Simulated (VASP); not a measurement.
Method: PBE GGA, VASP's PBE PAW potentials (set 64) (plane waves; VASP).

VASP input:

**POSCAR**
```
Al3Sc
1.0
  3.9789505649   0.0000000000   0.0000000000
  0.0000000000   3.9789505649   0.0000000000
  0.0000000000   0.0000000000   3.9789505649
Sc Al
1 3
Cartesian
  0.0000000000   0.0000000000   0.0000000000
  0.0000000000   1.9894752824   1.9894752824
  1.9894752824   0.0000000000   1.9894752824
  1.9894752824   1.9894752824   0.0000000000
```

**KPOINTS**
```
Automatic mesh
0
Gamma
8 8 8
0 0 0
```

**INCAR**
```
SYSTEM = Al3Sc
PREC = Accurate
ENCUT = 480
EDIFF = 1E-7
NELM = 100
ALGO = Normal
LREAL = .FALSE.
LASPH = .TRUE.
ISMEAR = 1
SIGMA = 0.1
GGA = PE
LMAXMIX = 4
LWAVE = .FALSE.
LCHARG = .FALSE.
ISIF = 3
IBRION = 2
NSW = 40
EDIFFG = -0.01
PSTRESS = 100
```

POTCAR, in this order: Sc_sv Al (PBE.64 set). Program: vasp_std.

Q: Estimate the energy per atom (σ→0, without the PV term), band gap (on the k-mesh).

A: 
energy per atom (σ→0): -4.779 eV/atom
band gap (on the k-mesh): none (metal, semimetal or under 0.01 eV)

OSZICAR:
```
...
DAV:   8    -0.191183092023E+02    0.21566E-01   -0.32391E-02  1474   0.153E+00    0.210E-01
DAV:   9    -0.191179987532E+02    0.31045E-03   -0.27776E-03  1214   0.391E-01    0.846E-02
DAV:  10    -0.191179492442E+02    0.49509E-04   -0.26057E-04  1520   0.170E-01    0.721E-02
DAV:  11    -0.191179480960E+02    0.11482E-05   -0.21653E-05  1290   0.550E-02    0.261E-02
DAV:  12    -0.191179460944E+02    0.20017E-05   -0.11416E-05  1360   0.225E-02    0.405E-03
DAV:  13    -0.191179462049E+02   -0.11056E-06   -0.74154E-07  1334   0.758E-03    0.377E-03
DAV:  14    -0.191179462768E+02   -0.71925E-07   -0.48634E-08   748   0.350E-03
   1 F= -.15186113E+02 E0= -.15185695E+02  d E =-.151861E+02
```

The compound is Al3Sc in the L1_2 structure. It was relaxed first under an external pressure of 10 GPa. With PSTRESS set, F and E0 in the last line of OSZICAR include the PV term, so they are enthalpies and lie above the energy of the electronic steps.
